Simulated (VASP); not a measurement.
Given:

```
CELL_PARAMETERS angstrom
      2.00291    -3.46915     0.00000
      2.00291     3.46915     0.00000
      0.00000     0.00000     5.47384
ATOMIC_POSITIONS crystal
  Mn 0.00000 0.00000 0.50000
  Mn 0.00000 0.00000 0.00000
  Sb 0.33333 0.66667 0.25000
  Sb 0.66667 0.33333 0.75000
```
Starting moments (μB, in the order of the record's atoms Mn Mn Sb Sb): 2.9 2.9 -0.1 -0.1.

Level of theory: PBE GGA with D3 dispersion (Becke-Johnson damping), VASP's PBE PAW potentials (set 64) (plane waves; VASP). Settings: 520 eV cut-off, Gaussian smearing of 0.050 eV, potentials Mn_pv Sb.

Q: Give the spin-up energies of bands 11 to 24 at the high-symmetry points, in eV from the Fermi level.

A: 
```tsv
band	Γ	M	K	A	L	H
11	-4.18	-3.89	-4.67	-3.45	-3.44	-4.72
12	-3.31	-3.43	-3.50	-3.45	-3.44	-4.72
13	-2.96	-3.26	-3.50	-3.16	-3.08	-3.13
14	-2.96	-3.20	-2.77	-3.16	-3.08	-3.13
15	-2.54	-2.56	-2.32	-2.46	-2.32	-2.45
16	-2.54	-2.48	-2.32	-2.46	-2.32	-2.45
17	-1.55	-2.35	-2.13	-2.46	-2.19	-2.15
18	-1.55	-2.19	-1.67	-2.46	-2.19	-2.15
19	0.10	-1.74	-1.67	-0.13	-2.03	-1.53
20	0.58	-1.62	-1.62	-0.13	-2.03	-1.53
21	0.58	-1.56	-0.60	2.16	0.32	-1.45
22	2.76	-0.28	-0.60	2.16	0.32	-1.45
23	2.76	1.28	0.63	2.16	1.73	3.74
24	3.14	3.78	0.63	2.16	1.73	3.74
```

Q: Give the spin-down energies of bands 11 to 24 at the high-symmetry points, in eV from the Fermi level.

A: 
```json
[
 {"band": "11", "Γ": "-2.96", "M": "-3.11", "K": "-3.90", "A": "-2.01", "L": "-2.39", "H": "-4.40"},
 {"band": "12", "Γ": "-1.38", "M": "-2.75", "K": "-2.69", "A": "-2.01", "L": "-2.39", "H": "-4.40"},
 {"band": "13", "Γ": "-0.43", "M": "-2.47", "K": "-2.69", "A": "-2.01", "L": "-1.81", "H": "-1.51"},
 {"band": "14", "Γ": "-0.43", "M": "-2.45", "K": "-2.04", "A": "-2.01", "L": "-1.81", "H": "-1.51"},
 {"band": "15", "Γ": "0.01", "M": "-1.55", "K": "-0.61", "A": "0.21", "L": "0.06", "H": "0.17"},
 {"band": "16", "Γ": "0.01", "M": "0.18", "K": "0.36", "A": "0.21", "L": "0.06", "H": "0.17"},
 {"band": "17", "Γ": "0.70", "M": "0.39", "K": "0.36", "A": "0.21", "L": "0.59", "H": "0.40"},
 {"band": "18", "Γ": "0.70", "M": "0.54", "K": "0.55", "A": "0.21", "L": "0.59", "H": "0.40"},
 {"band": "19", "Γ": "1.36", "M": "0.75", "K": "1.18", "A": "0.92", "L": "0.62", "H": "0.95"},
 {"band": "20", "Γ": "1.36", "M": "1.24", "K": "1.18", "A": "0.92", "L": "0.62", "H": "0.95"},
 {"band": "21", "Γ": "2.70", "M": "1.43", "K": "1.47", "A": "3.28", "L": "1.92", "H": "1.25"},
 {"band": "22", "Γ": "3.02", "M": "1.92", "K": "1.47", "A": "3.28", "L": "1.92", "H": "1.25"},
 {"band": "23", "Γ": "3.16", "M": "3.29", "K": "2.38", "A": "3.28", "L": "3.14", "H": "4.60"},
 {"band": "24", "Γ": "4.18", "M": "4.84", "K": "2.38", "A": "3.28", "L": "3.14", "H": "4.60"}
]
```

It has no gap at this level: it comes out as a metal or semimetal.

The compound is MnSb in the NiAs type structure. It was relaxed first, which changed the volume by -11 %.
